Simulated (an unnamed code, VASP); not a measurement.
# Pt (S9(221) boundary in fcc Pt, shift (0.25, 0.5)) in two plane-wave programs, part 2 of 3

Wanted: the spread between two codes on one cell, functional and k mesh. Of the first pair: The structure shown is the start of the unnamed-code relaxation below; VASP solves that cell, so the two are compared at the walk's first step.

VASP 6.6.1 and the unnamed code.

So far: The structure; the unnamed code: relaxation, PBE.

**3. VASP: single point, PBE, start cell, pair 1**

Level of this step: PBE; plane waves and PAW (Pt) (VASP).

The same cell, functional, mesh and smearing now go to VASP, with its own data sets.

Lines of VASP's logs that name or quote its potential files are left out.

File INCAR:

```
SYSTEM = Pt
PREC = Accurate
ENCUT = 400
EDIFF = 1E-06
NELM = 120
ISMEAR = -1
SIGMA = 0.1
LREAL = .FALSE.
ALGO = Normal
GGA = PE
NBANDS = 168
LASPH = .TRUE.
LORBIT = 11
LWAVE = .FALSE.
LCHARG = .FALSE.
ISIF = 2
GGA_COMPAT = .FALSE.
KPAR = 4
```

File POSCAR:

```
Pt
1.0
    2.7731313745      0.0000000000      0.0000000000
    0.0000000000      8.3193941234      0.0000000000
    0.0000000000      0.0000000000     30.6553666657
Pt
29
Direct
    0.5000001128      0.3888888965      0.1631035784
    0.0000000000      0.6666666968      0.1844255546
    0.5000001128      0.9444444972      0.2057475635
    0.0000000000      0.2222221922      0.2270695398
    0.5000001128      0.4999999926      0.2483915160
    0.0000000000      0.7777777930      0.2697135249
    0.5000001128      0.0555556082      0.2910355011
    0.0000000000      0.3333332883      0.3123574774
    0.5000001128      0.6111110887      0.3336794863
    0.0000000000      0.8888888891      0.3550014625
    0.5000001128      0.1666667043      0.3763234388
    0.0000000000      0.4444443844      0.3976454476
    0.5000001128      0.7222221848      0.4189674239
    0.0000000000      0.0000000000      0.4402894001
    0.7500001692      0.2222221922      0.4844459100
    0.7500001692      0.6666666968      0.5270898625
    0.2500000564      0.3888888965      0.5484118713
    0.7500001692      0.1111110961      0.5697338476
    0.2500000564      0.8333332809      0.5910558238
    0.7500001692      0.5555556007      0.6123778327
    0.2500000564      0.2777778004      0.6336998090
    0.7500001692      0.0000000000      0.6550217852
    0.2500000564      0.7222221848      0.6763437941
    0.7500001692      0.4444443844      0.6976657703
    0.2500000564      0.1666667043      0.7189877466
    0.7500001692      0.8888888891      0.7403097555
    0.2500000564      0.6111110887      0.7616317317
    0.7500001692      0.3333332883      0.7829537080
    0.2500000564      0.0555556082      0.8042757168
```

File KPOINTS:

```
Automatic mesh
0
Gamma
8 3 1
0 0 0
```

Potentials, in the order of the species: Pt (PBE family, release 64).

Started as:

```
mpirun -np 4 vasp_std
```

Numbers of over 12 decimals in the logs are rounded to 6 here.

What it wrote:

```text
[banner, memory and clock lines left out]
running    4 mpi-ranks, on    1 nodes
 distrk:  each k-point on    1 cores,    4 groups
 distr:  one band on    1 cores,    1 groups

 POSCAR found type information on POSCAR Pt
 POSCAR found :  1 types and      29 ions
|                                                                             |
|               ----> ADVICE to this user running VASP <----                  |
|                                                                             |
|     You have a (more or less) 'large supercell' and for larger cells it     |
|     might be more efficient to use real-space projection operators.         |
|     Therefore, try LREAL= Auto in the INCAR file.                           |
|     Mind: For very accurate calculation, you might also keep the            |
|     reciprocal projection scheme (i.e. LREAL=.FALSE.).                      |
|                                                                             |

 LDA part: xc-table for (Slater+PW92), standard interpolation
 POSCAR, INCAR and KPOINTS ok, starting setup
 FFT: planning ... GRIDC
 FFT: planning ... GRID_SOFT
 FFT: planning ... GRID
 WAVECAR not read
 entering main loop
       N       E                     dE             d eps       ncg     rms          rms(c)
DAV:   1     0.170710882398E+04    0.17071E+04   -0.12294E+05  4416   0.129E+03
DAV:   2    -0.692889168643E+02   -0.17764E+04   -0.16743E+04  4880   0.299E+02
DAV:   3    -0.173879121891E+03   -0.10459E+03   -0.94037E+02  5672   0.606E+01
DAV:   4    -0.179926956972E+03   -0.60478E+01   -0.56727E+01  5784   0.131E+01
DAV:   5    -0.180206625976E+03   -0.27967E+00   -0.26129E+00  5728   0.254E+00    0.601E+01
DAV:   6    -0.180976248657E+03   -0.76962E+00   -0.41449E+01  5120   0.246E+01    0.532E+01
DAV:   7    -0.314077021950E+03   -0.13310E+03   -0.40289E+02  7536   0.967E+01    0.925E+01
DAV:   8    -0.235991082885E+03    0.78086E+02   -0.34405E+02  6632   0.533E+01    0.686E+01
DAV:   9    -0.484521157563E+03   -0.24853E+03   -0.13249E+03  8448   0.120E+02    0.150E+02
DAV:  10    -0.306705758130E+03    0.17782E+03   -0.53372E+02  6104   0.447E+01    0.922E+01
DAV:  11    -0.243644873762E+03    0.63061E+02   -0.31565E+02  6352   0.475E+01    0.672E+01
DAV:  12    -0.190090428288E+03    0.53554E+02   -0.14352E+02  5552   0.311E+01    0.330E+01
DAV:  13    -0.185897794821E+03    0.41926E+01   -0.82877E+01  5400   0.334E+01    0.366E+01
DAV:  14    -0.175706123465E+03    0.10192E+02   -0.27326E+01  5240   0.171E+01    0.219E+01
[...]
DAV:  52    -0.169049982384E+03   -0.11928E-04   -0.11248E-06  2616   0.334E-03    0.101E-02
DAV:  53    -0.169049986925E+03   -0.45418E-05   -0.39947E-07  2432   0.227E-03    0.969E-03
DAV:  54    -0.169049990894E+03   -0.39687E-05   -0.23230E-07  2448   0.147E-03    0.791E-03
DAV:  55    -0.169049994505E+03   -0.36106E-05   -0.26172E-07  2456   0.128E-03    0.606E-03
DAV:  56    -0.169049996633E+03   -0.21288E-05   -0.60773E-07  2480   0.286E-03    0.217E-03
DAV:  57    -0.169050001526E+03   -0.48923E-05   -0.42296E-07  2600   0.127E-03    0.145E-03
DAV:  58    -0.169050004573E+03   -0.30469E-05   -0.22355E-07  2488   0.939E-04    0.109E-03
DAV:  59    -0.169050005123E+03   -0.55047E-06   -0.76279E-08  2440   0.592E-04
   1 F= -.16905001E+03 E0= -.16820019E+03  d E =-.169964E+01
```

From OUTCAR (step 3):

```text
ion  position               nearest neighbor table
   1  0.500  0.389  0.163-   5 2.77   2 2.77   4 2.77   2 2.77   4 2.77
   2  0.000  0.667  0.184-   1 2.77   5 2.77   3 2.77   1 2.77   5 2.77   3 2.77   6 2.77
   3  0.500  0.944  0.206-   4 2.77   4 2.77   7 2.77   6 2.77   2 2.77   6 2.77   2 2.77
   4  0.000  0.222  0.227-   3 2.77   7 2.77   3 2.77   8 2.77   7 2.77   5 2.77   1 2.77   5 2.77
                             1 2.77
   5  0.500  0.500  0.248-   1 2.77   4 2.77   2 2.77   8 2.77   6 2.77   4 2.77   2 2.77   8 2.77
                             6 2.77   9 2.77
   6  0.000  0.778  0.270-  10 2.77   3 2.77   9 2.77   7 2.77   5 2.77   3 2.77   9 2.77   7 2.77
                             5 2.77   2 2.77
   7  0.500  0.056  0.291-   8 2.77   8 2.77   4 2.77  11 2.77   3 2.77   4 2.77   6 2.77  10 2.77
                             6 2.77  10 2.77
   8  0.000  0.333  0.312-   7 2.77   7 2.77  11 2.77   4 2.77  11 2.77   5 2.77   9 2.77   5 2.77
                             9 2.77  12 2.77
   9  0.500  0.611  0.334-  13 2.77  10 2.77  12 2.77   6 2.77   8 2.77  10 2.77  12 2.77   6 2.77
                             8 2.77   5 2.77
  10  0.000  0.889  0.355-   6 2.77  14 2.77   9 2.77  13 2.77  11 2.77   7 2.77   9 2.77  13 2.77
                            11 2.77   7 2.77
  11  0.500  0.167  0.376-  12 2.77   8 2.77  12 2.77   7 2.77   8 2.77  14 2.77  10 2.77  14 2.77
                            10 2.77  15 3.42
  12  0.000  0.444  0.398-  11 2.77  11 2.77  13 2.77   9 2.77  13 2.77   9 2.77   8 2.77  15 3.31

  LATTYP: Found a simple orthorhombic cell.
 ALAT       =     2.7731313745
 B/A-ratio  =     3.0000000000
 C/A-ratio  =    11.0544227899

 Subroutine GETGRP returns: Found  1 space group operations
 (whereof  1 operations were pure point group operations)

The static configuration has the point symmetry C_1 .

 Found     13 irreducible k-points:

   k-points           NKPTS =     13   k-points in BZ     NKDIM =     13   number of bands    NBANDS=    168

   dimension x,y,z NGX =    18 NGY =   54 NGZ =  200
   dimension x,y,z NGXF=    36 NGYF=  108 NGZF=  400

   ENCUT  =  400.0 eV  29.40 Ry    5.42 a.u.   4.52 13.57 49.99*2*pi/ulx,y,z

   NELECT =     290.0000    total number of electrons

 k-points in reciprocal lattice and weights: Automatic mesh
   0.00000000  0.00000000  0.00000000       0.042
   0.12500000  0.00000000  0.00000000       0.083
   0.25000000  0.00000000  0.00000000       0.083
   0.37500000  0.00000000  0.00000000       0.083
   0.50000000  0.00000000  0.00000000       0.042
   0.00000000  0.33333333  0.00000000       0.083
   0.12500000  0.33333333  0.00000000       0.083
   0.12500000 -0.33333333  0.00000000       0.083
   0.25000000  0.33333333  0.00000000       0.083
   0.25000000 -0.33333333  0.00000000       0.083
   0.37500000  0.33333333  0.00000000       0.083
   0.37500000 -0.33333333  0.00000000       0.083
   0.50000000  0.33333333  0.00000000       0.083

 average (electrostatic) potential at core
       1 -68.5176       2 -68.8971       3 -68.9161       4 -69.2933       5 -69.3476
       6 -69.3424       7 -69.3767       8 -69.3883       9 -69.4052      10 -69.3682
      11 -69.2889      12 -68.9568      13 -68.9840      14 -69.1205      15 -68.8376
      16 -68.6045      17 -69.3112      18 -69.1279      19 -69.2955      20 -69.3836
      21 -69.3764      22 -69.4193      23 -69.3480      24 -69.3556      25 -69.3476
      26 -69.2805      27 -68.9177      28 -68.8956      29 -68.5189

 E-fermi :   4.7885

 k-point     1 :       0.0000    0.0000    0.0000
  band No.  band energies     occupation
    ...
    153       4.8179      0.85421
    154       4.8465      0.71794
    155       4.8778      0.58104
    156       4.8897      0.53312
    157       4.8919      0.52443
    158       4.9222      0.41591
    159       5.0752      0.10757
    160       5.0774      0.10540
    161       5.2560      0.01847
    162       5.2576      0.01819
    ...

 k-point     2 :       0.1250    0.0000    0.0000
  band No.  band energies     occupation
    ...
    150       4.7422      1.22730
    151       4.7510      1.18539
    152       4.7611      1.13607
    153       4.8523      0.69159
    154       4.8764      0.58672
    155       4.9373      0.36853
    156       4.9743      0.26980
    157       5.0073      0.20162
    158       5.1071      0.07942
    159       5.1552      0.04982
    ...

 k-point     3 :       0.2500    0.0000    0.0000
  band No.  band energies     occupation
    ...
    144       4.7532      1.17464
    145       4.7914      0.98549
    146       4.8258      0.81542
    147       4.8502      0.70112
    148       4.8966      0.50651
    149       4.9271      0.39997
    150       4.9526      0.32464
    151       4.9657      0.29050
    152       5.0077      0.20100
    153       5.0147      0.18861
    ...

  Total       -2.6548106      0.0797237      7.7347502     -2.0507201      3.5415269     -1.5182323
  in kB       -6.0141667      0.1806049     17.5221831     -4.6456696      8.0229202     -3.4393799
  external PRESSURE =       3.8962071 kB  Pullay stress =       0.0000000 kB

  energy-cutoff  :      400.00
  volume of cell :      707.24
      direct lattice vectors                 reciprocal lattice vectors
     2.773131375  0.000000000  0.000000000     0.360603183  0.000000000  0.000000000
     0.000000000  8.319394123  0.000000000     0.000000000  0.120201061  0.000000000
     0.000000000  0.000000000 30.655366666     0.000000000  0.000000000  0.032620716

 POSITION                                       TOTAL-FORCE (eV/Angst)
 -----------------------------------------------------------------------------------
      1.38657      3.23532      5.00000        -0.001849      0.361194      0.464646
      0.00000      5.54626      5.65363         0.003009      0.270076     -0.533927
      1.38657      7.85721      6.30727         0.006798     -0.198620     -0.550565
      0.00000      1.84875      6.96090        -0.001836     -0.543684     -0.995786
      1.38657      4.15970      7.61453         0.003227     -0.131803      0.185983
      0.00000      6.47064      8.26817         0.005205     -0.050692      0.250475
      1.38657      0.46219      8.92180        -0.010154      0.039208     -0.073637
      0.00000      2.77313      9.57543         0.000589     -0.074674      0.081418
      1.38657      5.08407     10.22907        -0.028099      0.049033     -0.179712
      0.00000      7.39502     10.88270         0.021799      0.150705     -0.004043
      1.38657      1.38657     11.53633         0.025613      0.566998      0.655472
      0.00000      3.69751     12.18997        -0.050209     -0.150712      1.029490
      1.38657      6.00845     12.84360         0.093614     -0.376749      1.102929
      0.00000      0.00000     13.49723         0.743570     -1.918447     -1.017672
      2.07985      1.84875     14.85087        -0.669166      1.810393      1.396913
      2.07985      5.54626     16.15813        -0.052992      0.079646     -0.446773
      0.69328      3.23532     16.81177        -0.024838     -0.026990     -0.980287
      2.07985      0.92438     17.46540        -0.024325     -0.303077     -0.834017
      0.69328      6.93283     18.11903         0.004818      0.483498     -0.905386
      2.07985      4.62189     18.77267        -0.029567      0.086810     -0.103245
      0.69328      2.31094     19.42630         0.004582      0.053713      0.417762
      2.07985      0.00000     20.07993        -0.002855     -0.010735     -0.324284
      0.69328      6.00845     20.73357        -0.020478      0.058118      0.155895
      2.07985      3.69751     21.38720        -0.002318     -0.032353     -0.266829
      0.69328      1.38657     22.04083        -0.000665     -0.144487     -0.174415
      2.07985      7.39502     22.69447         0.003741     -0.520909      1.067073
      0.69328      5.08407     23.34810        -0.000159     -0.207937      0.540047
      2.07985      2.77313     24.00173         0.000974      0.307324      0.534860
      0.69328      0.46219     24.65537         0.001969      0.375155     -0.492387
 -----------------------------------------------------------------------------------
    total drift:                                0.000038      0.000035      0.000220

  FREE ENERGIE OF THE ION-ELECTRON SYSTEM (eV)
  ---------------------------------------------------
  free  energy   TOTEN  =      -169.0500051231 eV

  energy  without entropy=     -167.3503659785  energy(sigma->0) =     -168.20018555

 total charge
# of ion       s       p       d       tot
------------------------------------------
    1        0.619   0.354   8.056   9.029
    2        0.632   0.469   8.010   9.111
    3        0.632   0.476   8.013   9.120
    4        0.641   0.578   7.999   9.218
    5        0.632   0.601   8.040   9.273
    6        0.633   0.603   8.042   9.277
    7        0.636   0.609   8.038   9.284
    8        0.637   0.610   8.035   9.282
    9        0.635   0.609   8.030   9.274
   10        0.638   0.606   8.040   9.284
   11        0.630   0.577   8.018   9.224
   12        0.621   0.489   8.012   9.123
   13        0.628   0.490   7.999   9.117
   14        0.672   0.529   8.026   9.226
   15        0.658   0.446   8.019   9.122
   16        0.597   0.378   8.029   9.003
   17        0.645   0.574   7.994   9.213
   18        0.630   0.528   8.006   9.164
   19        0.641   0.577   7.999   9.217
   20        0.640   0.609   8.039   9.288
   21        0.636   0.608   8.038   9.282
   22        0.640   0.612   8.033   9.285
   23        0.636   0.606   8.046   9.288
   24        0.632   0.604   8.038   9.275
   25        0.632   0.601   8.040   9.273
   26        0.641   0.575   8.004   9.220
   27        0.632   0.476   8.012   9.120
   28        0.633   0.469   8.010   9.112
   29        0.616   0.354   8.059   9.029
--------------------------------------------------
tot         18.395  15.617 232.722 266.734

[... 3 further parts left out ...]
```

**4. Differences**

Known differences besides the potentials themselves: the data sets hold 522 valence electrons in the unnamed code (on its PAW soft_1 files) and 290 in VASP; the cutoff is 420 eV in the unnamed code and 400 eV in VASP. Total energies have different zeros and are not compared.

Forces on 7 of the 29 atoms, those with the largest forces and the largest differences (eV/Å; atoms numbered as in POSCAR):

| atom | unnamed code x, y, z | VASP x, y, z |
| --- | --- | --- |
| Pt4 | -0.002, -0.549, -1.009 | -0.002, -0.544, -0.996 |
| Pt12 | -0.049, -0.152, 1.052 | -0.050, -0.151, 1.029 |
| Pt13 | 0.094, -0.385, 1.125 | 0.094, -0.377, 1.103 |
| Pt14 | 0.754, -1.952, -1.023 | 0.744, -1.918, -1.018 |
| Pt15 | -0.678, 1.840, 1.410 | -0.669, 1.810, 1.397 |
| Pt19 | 0.005, 0.489, -0.920 | 0.005, 0.483, -0.905 |
| Pt26 | 0.004, -0.526, 1.080 | 0.004, -0.521, 1.067 |

The forces differ by 9.4 meV/Å r.m.s., which is 1.8 % of the r.m.s. force of 0.510 eV/Å (both taken over all components).

**5. The unnamed code: relaxation, PBE**

This run makes the geometry at which the two programs are then compared.

The structure compared here is the end of the unnamed-code relaxation.

This is the run of step 2 again, met here at its other cell.

(Part 2 of 3 ends here.)

[Lines on the potential files, build, host, timing and source positions are cut from VASP's logs without a mark.]

[Logs are printed without paths, hosts, clocks, repeated set-up lines and the standing remarks that a program may print on its own settings, such as how far it seeks lower states.]

[Hosts, paths, dates, database ids (printed as entryN), source tags and the programs' standing remarks are cut or masked in the printed files.]

[VASP runs that did not converge can be left out without a line of their own.]
